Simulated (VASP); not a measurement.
# RbBr in VASP: how settings move the PBE single point

The PBE single point of rocksalt RbBr, under +4.8 % shear in the xy plane is repeated with altered inputs. Which of them can be trusted?

The runs shown are made with VASP 6.6.1. PAW datasets, plane waves. Spin-unpolarised throughout; all numbers are computed.

### Step 1. The cell

The cell comes from an earlier relaxation with r2SCAN in another program, then strained, with the atoms relaxed again.

It is orthorhombic, Immm (No. 71); a = 4.777 Å, b = 5.012 Å, c = 6.922 Å in the conventional setting, 41.43 Å³ an atom. Near Rb stand 6 Br at 3.46 Å; near Br stand 6 Rb at 3.46 Å.

As a file:

```xyz
2
Lattice="0.0832 3.4608 3.4608 3.4608 0.0832 3.4608 3.5441 3.5441 0.0000" Properties=species:S:1:pos:R:3 pbc="T T T"
Rb    0.0000    0.0000    0.0000
Br    3.5441    3.5441    3.4608
```

### Step 2. Baseline

INCAR reads:

```
ENCUT = 520.000000
SIGMA = 0.020000
EDIFF = 1.00e-07
GGA = PE
PREC = Accurate
IBRION = -1
ISIF = 2
ISMEAR = -1
NBANDS = 15
NELM = 120
NSW = 0
LASPH = .TRUE.
LCHARG = .TRUE.
LELF = .TRUE.
LWAVE = .FALSE.
LREAL = .FALSE.
```

KPOINTS reads:

```
KPOINTS created by Atomic Simulation Environment
0
Gamma
6 6 6
0 0 0
```

POSCAR reads:

```
Rb Br
 1.0000000000000000
     0.0832328675000000    3.4608260906999999    3.4608260906999999
     3.4608260906999999    0.0832328675000000    3.4608260906999999
     3.5440589581999999    3.5440589581999999    0.0000000000000000
 Rb  Br
   1   1
Cartesian
  0.0000000000000000  0.0000000000000000  0.0000000000000000
  3.5440589581999999  3.5440589581999999  3.4608260907000008
```

A file KPOINTS_OPT adds named points for the levels; it doesn't enter the self-consistent loop.

Potentials: the recommended PBE PAW datasets, 16 valence electrons.

The run is started by

```console
> mpirun -np 1 vasp_std
```

The closing lines of the self-consistent loop in OSZICAR:

```text
DAV:  12    -0.610678007811E+01   -0.62293E-05   -0.93312E-06  1450   0.184E-02    0.158E-03
DAV:  13    -0.610678038159E+01   -0.30349E-06   -0.49045E-07  1898   0.365E-03    0.249E-03
DAV:  14    -0.610678042095E+01   -0.39354E-07   -0.20757E-07  1457   0.244E-03
   1 F= -.61067804E+01 E0= -.61067804E+01  d E =-.257497E-10
```

It took 60 s on 1 MPI rank of Intel Xeon Platinum 8488C, shared host; peak memory 0.26 GiB.

It gives: energy (σ→0) -6.1068 eV, pressure 0.56 GPa, gap on the mesh 4.24 eV.

### Step 3. Variant 1

INCAR reads:

```
ENCUT = 520.000000
SIGMA = 0.020000
EDIFF = 1.00e-07
GGA = PE
PREC = Accurate
IBRION = -1
ISIF = 2
ISMEAR = -1
NBANDS = 15
NSW = 0
LCHARG = .FALSE.
LWAVE = .FALSE.
LREAL = .FALSE.
LASPH = .FALSE.
NELM = 98
```

KPOINTS is that of step 2.

POSCAR is that of step 2.

The run is started by

```console
> mpirun -np 1 vasp_std
```

Standard output, without the iteration lines:

```text
POSCAR found type information on POSCAR RbBr
 POSCAR found :  2 types and       2 ions
 LDA part: xc-table for (Slater+PW92), standard interpolation
 POSCAR, INCAR and KPOINTS ok, starting setup
 FFT: planning ... GRIDC
 FFT: planning ... GRID_SOFT
 FFT: planning ... GRID
 WAVECAR not read
 entering main loop
```

OSZICAR:

```text
N       E                     dE             d eps       ncg     rms          rms(c)
DAV:   1     0.838148114103E+02    0.83815E+02   -0.65317E+03  1380   0.904E+02
DAV:   2    -0.178417038671E+00   -0.83993E+02   -0.76980E+02  1937   0.164E+02
DAV:   3    -0.614078722201E+01   -0.59624E+01   -0.59301E+01  1758   0.451E+01
DAV:   4    -0.633243062877E+01   -0.19164E+00   -0.19160E+00  2112   0.725E+00
DAV:   5    -0.633359722270E+01   -0.11666E-02   -0.11666E-02  1814   0.604E-01    0.277E+00
DAV:   6    -0.611157123321E+01    0.22203E+00   -0.27114E-01  1744   0.236E+00    0.182E+00
DAV:   7    -0.609386663792E+01    0.17705E-01   -0.12638E-01  1828   0.171E+00    0.935E-01
DAV:   8    -0.610592020236E+01   -0.12054E-01   -0.14601E-02  1490   0.700E-01    0.110E-01
DAV:   9    -0.610632250812E+01   -0.40231E-03   -0.66429E-04  1901   0.132E-01    0.701E-02
DAV:  10    -0.610677223716E+01   -0.44973E-03   -0.59414E-04  1450   0.133E-01    0.273E-02
DAV:  11    -0.610677273438E+01   -0.49723E-06   -0.33334E-05  1836   0.297E-02    0.736E-03
DAV:  12    -0.610677896401E+01   -0.62296E-05   -0.93314E-06  1450   0.184E-02    0.158E-03
DAV:  13    -0.610677926738E+01   -0.30336E-06   -0.49017E-07  1898   0.365E-03    0.248E-03
DAV:  14    -0.610677930680E+01   -0.39424E-07   -0.20751E-07  1457   0.244E-03
   1 F= -.61067793E+01 E0= -.61067793E+01  d E =-.258291E-10
```

OUTCAR, selected sections:

```text
k-points           NKPTS =     46   k-points in BZ     NKDIM =     46   number of bands    NBANDS=     15

   NELECT =      16.0000    total number of electrons

   dimension x,y,z NGX =    36 NGY =   36 NGZ =   40
   dimension x,y,z NGXF=    72 NGYF=   72 NGZF=   80

  energy-cutoff  :      520.00
  volume of cell :       82.85
      direct lattice vectors                 reciprocal lattice vectors
     0.083232868  3.460826091  3.460826091    -0.148034404  0.148034404  0.144474177
     3.460826091  0.083232868  3.460826091     0.148034404 -0.148034404  0.144474177
     3.544058958  3.544058958  0.000000000     0.141081174  0.141081174 -0.144474177

 k-points in reciprocal lattice and weights: KPOINTS created by Atomic Simulation Env
   0.00000000  0.00000000  0.00000000       0.005
   0.16666667 -0.00000000  0.00000000       0.019
   0.33333333 -0.00000000  0.00000000       0.019
   0.50000000  0.00000000  0.00000000       0.009
   0.16666667  0.16666667  0.00000000       0.009
   0.33333333  0.16666667  0.00000000       0.019
   0.50000000  0.16666667  0.00000000       0.019
  -0.33333333  0.16666667  0.00000000       0.019
[... 38 more k-points ...]

 E-fermi :  -1.4305

 k-point     1 :       0.0000    0.0000    0.0000
  band No.  band energies     occupation
      1     -26.3394      2.00000
      2     -14.0092      2.00000
      3     -10.4134      2.00000
      4     -10.4132      2.00000
      5     -10.4127      2.00000
      6      -1.8910      2.00000
      7      -1.8582      2.00000
      8      -1.8153      2.00000
      9       2.4271      0.00000
     10       5.2339      0.00000
     11       5.4138      0.00000
     12       5.5991      0.00000
     13       6.2830      0.00000
     14       6.2950      0.00000
     15       9.0702      0.00000

 k-point     2 :       0.1667   -0.0000    0.0000
  band No.  band energies     occupation
      1     -26.3372      2.00000
      2     -14.0165      2.00000
      3     -10.4176      2.00000
      4     -10.4140      2.00000
      5     -10.4062      2.00000
      6      -2.1263      2.00000
      7      -1.9852      2.00000
      8      -1.9355      2.00000
      9       3.0622      0.00000
     10       5.3442      0.00000
     11       5.5631      0.00000
     12       5.8107      0.00000
     13       6.6729      0.00000
     14       6.6819      0.00000
     15      10.1254      0.00000

 k-point     3 :       0.3333   -0.0000    0.0000
  band No.  band energies     occupation
      1     -26.3327      2.00000
      2     -14.0308      2.00000
      3     -10.4260      2.00000
      4     -10.4164      2.00000
      5     -10.3923      2.00000
      6      -2.5943      2.00000
      7      -2.1618      2.00000
      8      -2.1082      2.00000
      9       4.3103      0.00000
     10       5.4367      0.00000
     11       6.4786      0.00000
     12       6.7388      0.00000
     13       7.6036      0.00000
     14       7.6764      0.00000
     15       9.5963      0.00000

[... the tables of k-points 4 to 46 left out ...]

  Total        0.2935640      0.2935640      0.2885727     -0.0977675      0.0000000      0.0000000
  in kB        5.6766910      5.6766910      5.5801740     -1.8905457      0.0000000      0.0000000
  external PRESSURE =       5.6445187 kB  Pullay stress =       0.0000000 kB

 POSITION                                       TOTAL-FORCE (eV/Angst)
 -----------------------------------------------------------------------------------
      0.00000      0.00000      0.00000         0.000000     -0.000000      0.000000
      3.54406      3.54406      3.46083        -0.000000      0.000000     -0.000000
 -----------------------------------------------------------------------------------
    total drift:                                0.000000      0.000000      0.000000

  FREE ENERGIE OF THE ION-ELECTRON SYSTEM (eV)
  ---------------------------------------------------
  free  energy   TOTEN  =        -6.1067793068 eV

  energy  without entropy=       -6.1067793068  energy(sigma->0) =       -6.10677931
```

Run time: 53 s. Hardware: 1 MPI rank of Intel Xeon Platinum 8488C, shared host; peak memory 0.24 GiB.

Changed: LASPH = .FALSE., NELM = 98. The run ends normally. Against the reference the energy moves by less than 0.1 meV/atom.

### Step 4. Variant 2

Changes to INCAR since step 2:

```diff
@@ -12,5 +12,5 @@
 LASPH = .TRUE.
-LCHARG = .TRUE.
-LELF = .TRUE.
+LCHARG = .FALSE.
 LWAVE = .FALSE.
 LREAL = .FALSE.
+NELECT = 15.5
```

KPOINTS is that of step 2.

POSCAR is that of step 2.

The run is started by

```console
> mpirun -np 1 vasp_std
```

Printed to the terminal (iteration lines stand in OSZICAR):

```text
POSCAR found type information on POSCAR RbBr
 POSCAR found :  2 types and       2 ions
 LDA part: xc-table for (Slater+PW92), standard interpolation
 POSCAR, INCAR and KPOINTS ok, starting setup
 FFT: planning ... GRIDC
 FFT: planning ... GRID_SOFT
 FFT: planning ... GRID
 WAVECAR not read
 entering main loop
 the old and the new charge density differ
    0.211E+00
```

OSZICAR:

```text
N       E                     dE             d eps       ncg     rms          rms(c)
DAV:   1     0.802579010906E+02    0.80258E+02   -0.59508E+03  1380   0.825E+02
DAV:   2     0.853685273863E+00   -0.79404E+02   -0.74049E+02  1937   0.159E+02
DAV:   3    -0.466029202640E+01   -0.55140E+01   -0.54357E+01  1758   0.429E+01
DAV:   4    -0.484934877506E+01   -0.18906E+00   -0.18898E+00  2112   0.706E+00
DAV:   5    -0.485050910145E+01   -0.11603E-02   -0.11603E-02  1814   0.593E-01    0.211E+00
DAV:   6    -0.500380861965E+01   -0.15330E+00   -0.40647E-02  1674   0.122E+00    0.126E+00
DAV:   7    -0.500778223808E+01   -0.39736E-02   -0.53956E-02  1835   0.121E+00    0.273E-01
DAV:   8    -0.500894766500E+01   -0.11654E-02   -0.22245E-03  1566   0.266E-01    0.175E-01
DAV:   9    -0.501029981242E+01   -0.13521E-02   -0.22696E-03  1436   0.281E-01    0.865E-02
DAV:  10    -0.501025934450E+01    0.40468E-04   -0.76346E-05  1891   0.534E-02    0.497E-02
DAV:  11    -0.501033410846E+01   -0.74764E-04   -0.15597E-04  1436   0.627E-02    0.112E-02
DAV:  12    -0.501034235180E+01   -0.82433E-05   -0.95918E-06  1534   0.204E-02    0.274E-03
DAV:  13    -0.501034359503E+01   -0.12432E-05   -0.10773E-06  1688   0.707E-03    0.158E-03
DAV:  14    -0.501034380535E+01   -0.21032E-06   -0.11985E-07  1652   0.229E-03    0.435E-04
DAV:  15    -0.501034374049E+01    0.64852E-07   -0.17008E-08  1341   0.856E-04
   1 F= -.50103437E+01 E0= -.50048702E+01  d E =-.109472E-01
```

Parts of OUTCAR:

```text
k-points           NKPTS =     46   k-points in BZ     NKDIM =     46   number of bands    NBANDS=     15

   NELECT =      15.5000    total number of electrons

   dimension x,y,z NGX =    36 NGY =   36 NGZ =   40
   dimension x,y,z NGXF=    72 NGYF=   72 NGZF=   80

  energy-cutoff  :      520.00
  volume of cell :       82.85
      direct lattice vectors                 reciprocal lattice vectors
     0.083232868  3.460826091  3.460826091    -0.148034404  0.148034404  0.144474177
     3.460826091  0.083232868  3.460826091     0.148034404 -0.148034404  0.144474177
     3.544058958  3.544058958  0.000000000     0.141081174  0.141081174 -0.144474177

 k-points in reciprocal lattice and weights: KPOINTS created by Atomic Simulation Env
   0.00000000  0.00000000  0.00000000       0.005
   0.16666667 -0.00000000  0.00000000       0.019
   0.33333333 -0.00000000  0.00000000       0.019
   0.50000000  0.00000000  0.00000000       0.009
   0.16666667  0.16666667  0.00000000       0.009
   0.33333333  0.16666667  0.00000000       0.019
   0.50000000  0.16666667  0.00000000       0.019
  -0.33333333  0.16666667  0.00000000       0.019
[... 38 more k-points ...]

 E-fermi :  -2.5117

 k-point     1 :       0.0000    0.0000    0.0000
  band No.  band energies     occupation
      1     -25.9646      2.00000
      2     -14.7368      2.00000
      3     -10.0603      2.00000
      4     -10.0550      2.00000
      5     -10.0490      2.00000
      6      -2.4197      0.01989
      7      -2.4082      0.01125
      8      -2.3927      0.00520
      9       2.6975      0.00000
     10       5.4953      0.00000
     11       5.6730      0.00000
     12       5.8585      0.00000
     13       6.4558      0.00000
     14       6.4706      0.00000
     15       9.5130      0.00000

 k-point     2 :       0.1667   -0.0000    0.0000
  band No.  band energies     occupation
      1     -25.9623      2.00000
      2     -14.7402      2.00000
      3     -10.0608      2.00000
      4     -10.0557      2.00000
      5     -10.0515      2.00000
      6      -2.6348      1.99577
      7      -2.5011      0.74072
      8      -2.4822      0.37252
      9       3.2908      0.00000
     10       5.6113      0.00000
     11       5.8218      0.00000
     12       6.0693      0.00000
     13       6.8356      0.00000
     14       6.8411      0.00000
     15      10.5447      0.00000

 k-point     3 :       0.3333   -0.0000    0.0000
  band No.  band energies     occupation
      1     -25.9577      2.00000
      2     -14.7468      2.00000
      3     -10.0643      2.00000
      4     -10.0616      2.00000
      5     -10.0496      2.00000
      6      -3.0304      2.00000
      7      -2.6557      1.99850
      8      -2.6317      1.99505
      9       4.5441      0.00000
     10       5.6526      0.00000
     11       6.7350      0.00000
     12       6.9939      0.00000
     13       7.7489      0.00000
     14       7.8194      0.00000
     15       9.8786      0.00000

[... the tables of k-points 4 to 46 left out ...]

  Total       -1.5250906     -1.5250906     -1.5165115      0.0350172      0.0000000      0.0000000
  in kB      -29.4909105    -29.4909105    -29.3250146      0.6771320      0.0000000      0.0000000
  external PRESSURE =     -29.4356118 kB  Pullay stress =       0.0000000 kB

 POSITION                                       TOTAL-FORCE (eV/Angst)
 -----------------------------------------------------------------------------------
      0.00000      0.00000      0.00000         0.000000      0.000000     -0.000000
      3.54406      3.54406      3.46083         0.000000      0.000000      0.000000
 -----------------------------------------------------------------------------------
    total drift:                                0.000000      0.000000      0.000000

  FREE ENERGIE OF THE ION-ELECTRON SYSTEM (eV)
  ---------------------------------------------------
  free  energy   TOTEN  =        -5.0103437405 eV

  energy  without entropy=       -4.9993965874  energy(sigma->0) =       -5.00487016
```

It took 70 s on 1 MPI rank of Intel Xeon Platinum 8488C, shared host; peak memory 0.24 GiB.

Changed: NELECT = 15.5. VASP runs to the end. Its total energy is on another scale than the reference's; the pressure goes from 0.6 to -2.9 GPa. The pressure of a charged cell depends on the background and is no physical response. The cell is charged, with a uniform background to balance it.

### Step 5. Variant 3

INCAR reads:

```
ENCUT = 520.000000
EDIFF = 1.00e-07
GGA = PE
PREC = Accurate
IBRION = -1
ISIF = 2
NBANDS = 15
NSW = 0
LASPH = .TRUE.
LCHARG = .FALSE.
LWAVE = .FALSE.
LREAL = .FALSE.
ISMEAR = 0
SIGMA = 0.05
NELM = 71
```

KPOINTS is that of step 2.

POSCAR is that of step 2.

The run is started by

```console
> mpirun -np 1 vasp_std
```

Standard output, without the iteration lines:

```text
POSCAR found type information on POSCAR RbBr
 POSCAR found :  2 types and       2 ions
 LDA part: xc-table for (Slater+PW92), standard interpolation
 POSCAR, INCAR and KPOINTS ok, starting setup
 FFT: planning ... GRIDC
 FFT: planning ... GRID_SOFT
 FFT: planning ... GRID
 WAVECAR not read
 entering main loop
```

OSZICAR:

```text
N       E                     dE             d eps       ncg     rms          rms(c)
DAV:   1     0.838148748961E+02    0.83815E+02   -0.65317E+03  1380   0.904E+02
DAV:   2    -0.178417038673E+00   -0.83993E+02   -0.76980E+02  1937   0.164E+02
DAV:   3    -0.614078722208E+01   -0.59624E+01   -0.59301E+01  1758   0.451E+01
DAV:   4    -0.633243062874E+01   -0.19164E+00   -0.19160E+00  2112   0.725E+00
DAV:   5    -0.633359722271E+01   -0.11666E-02   -0.11666E-02  1814   0.604E-01    0.277E+00
DAV:   6    -0.611157190114E+01    0.22203E+00   -0.27114E-01  1744   0.236E+00    0.182E+00
DAV:   7    -0.609386761265E+01    0.17704E-01   -0.12638E-01  1828   0.171E+00    0.935E-01
DAV:   8    -0.610592132010E+01   -0.12054E-01   -0.14601E-02  1490   0.700E-01    0.110E-01
DAV:   9    -0.610632361543E+01   -0.40230E-03   -0.66427E-04  1901   0.132E-01    0.701E-02
DAV:  10    -0.610677334978E+01   -0.44973E-03   -0.59414E-04  1450   0.133E-01    0.273E-02
DAV:  11    -0.610677384895E+01   -0.49917E-06   -0.33338E-05  1836   0.297E-02    0.737E-03
DAV:  12    -0.610678007817E+01   -0.62292E-05   -0.93312E-06  1450   0.184E-02    0.158E-03
DAV:  13    -0.610678038164E+01   -0.30348E-06   -0.49045E-07  1898   0.365E-03    0.249E-03
DAV:  14    -0.610678042098E+01   -0.39338E-07   -0.20757E-07  1457   0.244E-03
   1 F= -.61067804E+01 E0= -.61067804E+01  d E =-.291417E-15
```

Parts of OUTCAR:

```text
k-points           NKPTS =     46   k-points in BZ     NKDIM =     46   number of bands    NBANDS=     15

   NELECT =      16.0000    total number of electrons

   dimension x,y,z NGX =    36 NGY =   36 NGZ =   40
   dimension x,y,z NGXF=    72 NGYF=   72 NGZF=   80

  energy-cutoff  :      520.00
  volume of cell :       82.85
      direct lattice vectors                 reciprocal lattice vectors
     0.083232868  3.460826091  3.460826091    -0.148034404  0.148034404  0.144474177
     3.460826091  0.083232868  3.460826091     0.148034404 -0.148034404  0.144474177
     3.544058958  3.544058958  0.000000000     0.141081174  0.141081174 -0.144474177

 k-points in reciprocal lattice and weights: KPOINTS created by Atomic Simulation Env
   0.00000000  0.00000000  0.00000000       0.005
   0.16666667 -0.00000000  0.00000000       0.019
   0.33333333 -0.00000000  0.00000000       0.019
   0.50000000  0.00000000  0.00000000       0.009
   0.16666667  0.16666667  0.00000000       0.009
   0.33333333  0.16666667  0.00000000       0.019
   0.50000000  0.16666667  0.00000000       0.019
  -0.33333333  0.16666667  0.00000000       0.019
[... 38 more k-points ...]

 E-fermi :  -1.5564

 k-point     1 :       0.0000    0.0000    0.0000
  band No.  band energies     occupation
      1     -26.3394      2.00000
      2     -14.0092      2.00000
      3     -10.4134      2.00000
      4     -10.4132      2.00000
      5     -10.4127      2.00000
      6      -1.8909      2.00000
      7      -1.8582      2.00000
      8      -1.8154      2.00000
      9       2.4271      0.00000
     10       5.2339      0.00000
     11       5.4138      0.00000
     12       5.5991      0.00000
     13       6.2830      0.00000
     14       6.2949      0.00000
     15       9.0702      0.00000

 k-point     2 :       0.1667   -0.0000    0.0000
  band No.  band energies     occupation
      1     -26.3372      2.00000
      2     -14.0165      2.00000
      3     -10.4176      2.00000
      4     -10.4140      2.00000
      5     -10.4062      2.00000
      6      -2.1263      2.00000
      7      -1.9851      2.00000
      8      -1.9355      2.00000
      9       3.0622      0.00000
     10       5.3442      0.00000
     11       5.5631      0.00000
     12       5.8107      0.00000
     13       6.6729      0.00000
     14       6.6818      0.00000
     15      10.1254      0.00000

 k-point     3 :       0.3333   -0.0000    0.0000
  band No.  band energies     occupation
      1     -26.3327      2.00000
      2     -14.0308      2.00000
      3     -10.4260      2.00000
      4     -10.4164      2.00000
      5     -10.3923      2.00000
      6      -2.5944      2.00000
      7      -2.1617      2.00000
      8      -2.1083      2.00000
      9       4.3103      0.00000
     10       5.4367      0.00000
     11       6.4786      0.00000
     12       6.7388      0.00000
     13       7.6036      0.00000
     14       7.6764      0.00000
     15       9.5964      0.00000

[... the tables of k-points 4 to 46 left out ...]

  Total        0.2935593      0.2935593      0.2885695     -0.0977584      0.0000000      0.0000000
  in kB        5.6766015      5.6766015      5.5801120     -1.8903682      0.0000000      0.0000000
  external PRESSURE =       5.6444383 kB  Pullay stress =       0.0000000 kB

 POSITION                                       TOTAL-FORCE (eV/Angst)
 -----------------------------------------------------------------------------------
      0.00000      0.00000      0.00000        -0.000000      0.000000      0.000000
      3.54406      3.54406      3.46083         0.000000      0.000000     -0.000000
 -----------------------------------------------------------------------------------
    total drift:                                0.000000      0.000000      0.000000

  FREE ENERGIE OF THE ION-ELECTRON SYSTEM (eV)
  ---------------------------------------------------
  free  energy   TOTEN  =        -6.1067804210 eV

  energy  without entropy=       -6.1067804210  energy(sigma->0) =       -6.10678042
```

It took 65 s on 1 MPI rank of Intel Xeon Platinum 8488C, shared host; peak memory 0.24 GiB.

Changed: ISMEAR = 0, SIGMA = 0.05, NELM = 71. VASP runs to the end. Against the reference the energy moves by less than 0.1 meV/atom.

(Part 1 of 2 ends here.)
